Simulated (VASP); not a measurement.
All values below come from PBEsol GGA, VASP's PBE PAW potentials (set 64) (plane waves; VASP).

VASP ran on this input.

KPOINTS:
```
k-points along high-symmetry lines
8
Line-mode
Reciprocal
  0.000000   0.000000   0.000000 ! GAMMA
 -0.500000  -0.500000   0.000000 ! Y

 -0.500000  -0.500000   0.000000 ! Y
 -0.625000  -0.375000   0.000000 ! C_0

 -0.375000   0.375000   0.000000 ! SIGMA_0
  0.000000   0.000000   0.000000 ! GAMMA

  0.000000   0.000000   0.000000 ! GAMMA
  0.500000   0.500000   0.500000 ! Z

  0.500000   0.500000   0.500000 ! Z
  0.125000   0.875000   0.500000 ! A_0

 -0.125000   0.125000   0.500000 ! E_0
  0.000000   0.000000   0.500000 ! T

  0.000000   0.000000   0.500000 ! T
 -0.500000  -0.500000   0.000000 ! Y

  0.000000   0.000000   0.000000 ! GAMMA
 -0.500000   0.000000   0.000000 ! S

 -0.500000   0.000000   0.000000 ! S
  0.000000   0.500000   0.500000 ! R

  0.000000   0.500000   0.500000 ! R
  0.500000   0.500000   0.500000 ! Z

  0.500000   0.500000   0.500000 ! Z
  0.000000   0.000000   0.500000 ! T
```

**POSCAR**
```
Au3Ir
5.6635070
 -0.0198754196   0.7126127469   0.7012760805
  0.7126127469  -0.0198754196   0.7012760805
  0.3463686637   0.3463686637   0.0000000000
Ir Au
1 3
Direct
  0.0000000000   0.0000000000   0.0000000000
  0.0000000000   0.5000000000   0.0000000000
  0.5000000000   0.0000000000   0.0000000000
  0.5000000000   0.5000000000   0.0000000000
```

INCAR:
```
SYSTEM = Au3Ir
PREC = Accurate; ENCUT = 400; LREAL = .False.
LASPH = .True.; ICHARG = 11
EDIFF = 1E-7; NELM = 100; ALGO = Normal
LMAXMIX = 6
ISMEAR = 0; SIGMA = 0.05
GGA = PS
LWAVE = .False.; LCHARG = .False.; LORBIT = 11
```

POTCAR, in this order: Ir Au (PBE.64 set). Program: vasp_std. Read from the step before: CHGCAR.

Output of the run:

OSZICAR:
```
       N       E                     dE             d eps       ncg     rms          rms(c)
DAV:   1     0.276722263826E+03    0.27672E+03   -0.18483E+04  4472   0.133E+03
DAV:   2    -0.724699206059E+01   -0.28397E+03   -0.27503E+03  4727   0.345E+02
DAV:   3    -0.176049858712E+02   -0.10358E+02   -0.10024E+02  5142   0.637E+01
DAV:   4    -0.178374059658E+02   -0.23242E+00   -0.23133E+00  4804   0.961E+00
DAV:   5    -0.178436841830E+02   -0.62782E-02   -0.62750E-02  5287   0.161E+00
DAV:   6    -0.178438925727E+02   -0.20839E-03   -0.20837E-03  5164   0.271E-01
DAV:   7    -0.178438977716E+02   -0.51989E-05   -0.51981E-05  5297   0.427E-02
DAV:   8    -0.178438979655E+02   -0.19382E-06   -0.19302E-06  4535   0.792E-03
DAV:   9    -0.178438979727E+02   -0.72037E-08   -0.72751E-08  3152   0.157E-03
   1 F= -.17843898E+02 E0= -.17842560E+02  d E =-.267658E-02
```

File OUTCAR:
```
 val. band max:        9.5206633361   @ k =  -0.2143  -0.2143   0.0000

 cond. band min:       9.5249876283   @ k =   0.2143   0.2143   0.5000



 k-point     1 :       0.0000    0.0000    0.0000
  band No.  band energies     occupation
      1      -0.6946      2.00000
      2       1.8661      2.00000
      3       1.8825      2.00000
      4       2.2359      2.00000
      5       2.6477      2.00000
      6       4.3478      2.00000
      7       4.6732      2.00000
      8       4.8067      2.00000
      9       4.8207      2.00000
     10       5.0513      2.00000
     11       5.3445      2.00000
     12       5.6817      2.00000
     13       6.4767      2.00000
     14       6.9611      2.00000
     15       7.4346      2.00000
     16       7.6381      2.00000
     17       7.8403      2.00000
     18       8.2923      2.00000
     19       8.4485      2.00000
     20       8.9774      2.00000
     21       9.0831      2.00000
     22       9.7532      0.00000
     23       9.9317      0.00000
     24      10.8919      0.00000
     25      13.4173      0.00000

 k-point     2 :      -0.0714   -0.0714    0.0000
  band No.  band energies     occupation
      1      -0.6301      2.00000
      2       1.8979      2.00000
      3       1.9153      2.00000
      4       2.2606      2.00000
      5       2.6735      2.00000
      6       4.3446      2.00000
      7       4.6480      2.00000
      8       4.8315      2.00000
      9       4.8351      2.00000
     10       5.0807      2.00000
     11       5.3656      2.00000
     12       5.6490      2.00000
     13       6.4858      2.00000
     14       6.8895      2.00000
     15       7.2266      2.00000
     16       7.6061      2.00000
     17       7.7892      2.00000
     18       7.9076      2.00000
     19       8.5484      2.00000
     20       8.9149      2.00000
     21       9.4124      1.99806
     22       9.7249      0.00000
     23       9.8791      0.00000
     24      10.5047      0.00000
...
```

Au3Ir is a metal here, with bands crossing the Fermi level: the "val. band max" and "cond. band min" are only the filled and empty levels nearest to it on this path, not the edges of a gap. The density is held fixed in this step, so its total energy and stress have no physical meaning. Unless said otherwise, spin-orbit coupling is left out, though it shifts the bands of the heavy elements here.

The structure was generated: Au3Ir was put into an ordered model structure (Cmmm), which need not be its known phase. It was relaxed first.
